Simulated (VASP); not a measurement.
Calculation: SCAN meta-GGA, VASP's PBE PAW potentials (set 64) (plane waves; VASP).

A VASP calculation is set up with these files.

**POSCAR**
```
ZrN
1
   -0.0000000000     2.2910921662     2.2910921662
    2.2910921662     0.0000000000     2.2910921662
    2.2910921662     2.2910921662     0.0000000000
Zr N
1 1
Direct
  0.0000000000   0.0000000000   0.0000000000
  0.5000000000   0.5000000000   0.5000000000
```

### INCAR
```
# general
SYSTEM =ZrN
PREC   =Accurate
ENCUT  =520   # plane-wave cut-off (eV)
LREAL  =.FALSE.
LASPH  =.TRUE.   # aspherical one-centre terms

# electronic loop
EDIFF  =1E-7
NELM   =100
ALGO   =Normal
LMAXMIX=4   # l cut-off of mixed one-centre charges
LMIXTAU=.TRUE.

# smearing
ISMEAR =-5

# functional
METAGGA=SCAN

# ions
ISIF   =2

# output
LWAVE  =.FALSE.
LCHARG =.FALSE.
LORBIT =11   # lm-projected
NEDOS  =601   # DOS grid
```

### KPOINTS
```
Automatic mesh
0
Gamma
15 15 15
0 0 0
```

KPOINTS_OPT:
```
k-points along high-symmetry lines
10
Line-mode
Reciprocal
  0.000000   0.000000   0.000000 ! GAMMA
  0.500000   0.000000   0.500000 ! X

  0.500000   0.000000   0.500000 ! X
  0.625000   0.250000   0.625000 ! U

  0.375000   0.375000   0.750000 ! K
  0.000000   0.000000   0.000000 ! GAMMA

  0.000000   0.000000   0.000000 ! GAMMA
  0.500000   0.500000   0.500000 ! L

  0.500000   0.500000   0.500000 ! L
  0.500000   0.250000   0.750000 ! W

  0.500000   0.250000   0.750000 ! W
  0.500000   0.000000   0.500000 ! X
```

POTCAR, in this order: Zr_sv N (PBE.64 set). Program: vasp_std.

Output

### OSZICAR
```
       N       E                     dE             d eps       ncg     rms          rms(c)
DAV:   1     0.103312679224E+03    0.10331E+03   -0.96158E+03  2880   0.144E+03
DAV:   2    -0.473370630200E+02   -0.15065E+03   -0.14318E+03  3388   0.383E+02
DAV:   3    -0.549956582162E+02   -0.76586E+01   -0.75554E+01  4212   0.814E+01
DAV:   4    -0.553070789029E+02   -0.31142E+00   -0.31064E+00  3808   0.150E+01
DAV:   5    -0.553166876649E+02   -0.96088E-02   -0.96040E-02  4044   0.202E+00    0.242E+01
DAV:   6    -0.419707520376E+02    0.13346E+02   -0.15815E+01  3680   0.397E+01    0.888E+00
DAV:   7    -0.441437223799E+02   -0.21730E+01   -0.25596E+00  3656   0.144E+01    0.464E+00
DAV:   8    -0.438880427303E+02    0.25568E+00   -0.54496E-01  3444   0.876E+00    0.137E+00
DAV:   9    -0.439327804538E+02   -0.44738E-01   -0.19051E-01  3308   0.457E+00    0.539E-01
DAV:  10    -0.439582962234E+02   -0.25516E-01   -0.11117E-01  3352   0.337E+00    0.218E-01
DAV:  11    -0.439734653674E+02   -0.15169E-01   -0.19037E-02  3064   0.183E+00    0.114E-01
DAV:  12    -0.439785418702E+02   -0.50765E-02   -0.74610E-03  3416   0.938E-01    0.319E-02
DAV:  13    -0.439782100222E+02    0.33185E-03   -0.40892E-03  4004   0.681E-01    0.850E-02
DAV:  14    -0.439779614357E+02    0.24859E-03   -0.87415E-04  3860   0.303E-01    0.312E-02
DAV:  15    -0.439781573675E+02   -0.19593E-03   -0.21805E-04  3336   0.181E-01    0.182E-02
DAV:  16    -0.439781550139E+02    0.23536E-05   -0.30785E-05  4476   0.489E-02    0.896E-03
DAV:  17    -0.439781314513E+02    0.23563E-04   -0.63616E-06  3672   0.319E-02    0.461E-03
DAV:  18    -0.439781392008E+02   -0.77496E-05   -0.15652E-06  3064   0.191E-02    0.288E-03
DAV:  19    -0.439781384856E+02    0.71525E-06   -0.25258E-07  3384   0.495E-03    0.283E-03
DAV:  20    -0.439781411539E+02   -0.26683E-05   -0.39242E-07  2976   0.917E-03    0.727E-04
DAV:  21    -0.439781405098E+02    0.64411E-06   -0.69025E-08  1588   0.353E-03    0.306E-04
DAV:  22    -0.439781402998E+02    0.20995E-06   -0.12396E-08  1532   0.136E-03    0.797E-05
DAV:  23    -0.439781403304E+02   -0.30618E-07   -0.31086E-09  1520   0.532E-04
   1 F= -.43978140E+02 E0= -.43978140E+02  d E =0.000000E+00
       N       E                     dE             ncg
```

### OUTCAR
```
------------------------ aborting loop because EDIFF is reached ----------------------------------------
  FORCE on cell =-STRESS in cart. coord.  units (eV):
  Direction    XX          YY          ZZ          XY          YZ          ZX
  --------------------------------------------------------------------------------------
  Total        0.0094375      0.0094375      0.0094375     -0.0000000      0.0000000     -0.0000000
  in kB        0.6286540      0.6286540      0.6286540     -0.0000000      0.0000000     -0.0000000
  external PRESSURE =       0.6286540 kB  Pullay stress =       0.0000000 kB
  volume of cell :       24.05
      direct lattice vectors                 reciprocal lattice vectors
     0.000000000  2.291092166  2.291092166    -0.218236528  0.218236528  0.218236528
     2.291092166  0.000000000  2.291092166     0.218236528 -0.218236528  0.218236528
     2.291092166  2.291092166  0.000000000     0.218236528  0.218236528 -0.218236528
 POSITION                                       TOTAL-FORCE (eV/Angst)
 -----------------------------------------------------------------------------------
      0.00000      0.00000      0.00000        -0.000000     -0.000000     -0.000000
      2.29109      2.29109      2.29109         0.000000      0.000000      0.000000
 -----------------------------------------------------------------------------------
    total drift:                                0.000000     -0.000000     -0.000000
  FREE ENERGIE OF THE ION-ELECTRON SYSTEM (eV)
  ---------------------------------------------------
  free  energy   TOTEN  =       -43.9781403304 eV

  energy  without entropy=      -43.9781403304  energy(sigma->0) =      -43.97814033

 total charge

# of ion       s       p       d       tot
------------------------------------------
    1        2.154   6.031   1.628   9.814
    2        1.254   2.512   0.000   3.766
--------------------------------------------------
tot          3.409   8.543   1.628  13.580
```
(Selected blocks of OUTCAR.)

### OUTCAR
```
 val. band max:       12.1891105444   @ k =  -0.1333   0.0667   0.0000

 cond. band min:      12.1537861294   @ k =   0.0667   0.0667   0.0000


 Fermi energy:        12.1933541760

 k-point     1 :       0.0000    0.0000    0.0000
  band No.  band energies     occupation
      1     -39.4252      2.00000
      2     -16.2598      2.00000
      3     -16.2598      2.00000
      4     -16.2598      2.00000
      5      -5.3413      2.00000
      6       9.1555      2.00000
      7       9.1555      2.00000
      8       9.1555      2.00000
      9      11.7731      2.00000
     10      11.7731      2.00000
     11      11.7731      2.00000
     12      13.8527      0.00000

 k-point     2 :       0.0667    0.0000    0.0000
  band No.  band energies     occupation
      1     -39.4190      2.00000
      2     -16.3184      2.00000
      3     -16.2638      2.00000
      4     -16.2638      2.00000
      5      -5.2485      2.00000
      6       8.7705      2.00000
      7       8.8947      2.00000
      8       8.8947      2.00000
      9      11.9035      2.00000
     10      11.9124      2.07516
     11      11.9124      1.85328
     12      14.1892      0.00000

 k-point     3 :       0.1333    0.0000    0.0000
  band No.  band energies     occupation
      1     -39.4013      2.00000
      2     -16.4803      2.00000
      3     -16.2752      2.00000
      4     -16.2752      2.00000
      5      -4.9872      2.00000
      6       7.8965      2.00000
      7       8.3067      2.00000
      8       8.3067      2.00000
      9      12.1594      1.83232
     10      12.2741      0.26695
     11      12.2742      0.07917
     12      15.0453      0.00000

 k-point     4 :       0.2000    0.0000    0.0000
  band No.  band energies     occupation
      1     -39.3751      2.00000
      2     -16.7093      2.00000
      3     -16.2919      2.00000
      4     -16.2919      2.00000
      5      -4.6024      2.00000
      6       6.8819      2.00000
...
```

For a metal the tetrahedron method with Blöchl corrections gives inexact stress and forces.

The compound is ZrN in the rock salt structure. It was relaxed first. The electron count is odd and the run is not spin-polarised, which forces a metal.
